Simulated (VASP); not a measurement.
OSZICAR of a VASP run on TaS$_{2}$:

**OSZICAR**
```
       N       E                     dE             d eps       ncg     rms          rms(c)
DAV:   1     0.102163312838E+03    0.10216E+03   -0.86260E+03   190   0.758E+02
DAV:   2    -0.134721525495E+02   -0.11564E+03   -0.11500E+03   193   0.194E+02
DAV:   3    -0.247316846077E+02   -0.11260E+02   -0.11080E+02   220   0.608E+01
DAV:   4    -0.249157868835E+02   -0.18410E+00   -0.18376E+00   193   0.879E+00
DAV:   5    -0.249212416105E+02   -0.54547E-02   -0.53855E-02   213   0.140E+00    0.154E+01
DAV:   6    -0.227968858264E+02    0.21244E+01   -0.11401E+01   178   0.196E+01    0.892E+00
DAV:   7    -0.227315479416E+02    0.65338E-01   -0.62772E-01   178   0.500E+00    0.324E+00
DAV:   8    -0.227227541704E+02    0.87938E-02   -0.83065E-02   199   0.196E+00    0.527E-01
DAV:   9    -0.227216138227E+02    0.11403E-02   -0.63744E-03   220   0.559E-01    0.297E-01
DAV:  10    -0.227211083993E+02    0.50542E-03   -0.17902E-03   192   0.282E-01    0.118E-01
DAV:  11    -0.227209962003E+02    0.11220E-03   -0.39082E-04   220   0.111E-01    0.322E-02
DAV:  12    -0.227209609505E+02    0.35250E-04   -0.22864E-04   199   0.751E-02    0.534E-02
DAV:  13    -0.227209865187E+02   -0.25568E-04   -0.61687E-05   222   0.458E-02    0.121E-02
DAV:  14    -0.227210532432E+02   -0.66725E-04   -0.39797E-05   192   0.258E-02    0.192E-02
DAV:  15    -0.227210874314E+02   -0.34188E-04   -0.78263E-06   199   0.107E-02    0.744E-03
DAV:  16    -0.227211161938E+02   -0.28762E-04   -0.37378E-06   182   0.707E-03    0.788E-03
DAV:  17    -0.227211465730E+02   -0.30379E-04   -0.12324E-06   152   0.432E-03    0.244E-03
DAV:  18    -0.227211633682E+02   -0.16795E-04   -0.10417E-06   159   0.390E-03    0.102E-03
DAV:  19    -0.227211695055E+02   -0.61372E-05   -0.45886E-07   152   0.234E-03    0.896E-04
DAV:  20    -0.227211704274E+02   -0.92193E-06   -0.29043E-08   131   0.731E-04
   1 F= -.22721170E+02 E0= -.22718824E+02  d E =-.469324E-02
```

**Question.** Which electronic solver shows in the log?

**Answer.** It is blocked Davidson (ALGO = Normal, or the opening steps of other solvers). The INCAR had ALGO = Normal.

**Question.** Can the final energy be trusted as converged?

**Answer.** Only in the sense of self-consistency, which was reached. The log doesn't test the cutoff (300 eV) or the k-mesh (5×5×1, coarse for a metal). The run stopped with EDIFF = 1E-6, NELM = 100 (PBE GGA, plane waves, VASP's PBE PAW potentials (set 64)).  The cell holds a wide vacuum, so values per volume refer to the whole cell.

The cell is a 1T sheet with vacuum, built from a generated structure and not relaxed. Its lattice constant of 3.67 Å is stretched well past that of real TaS$_{2}$.
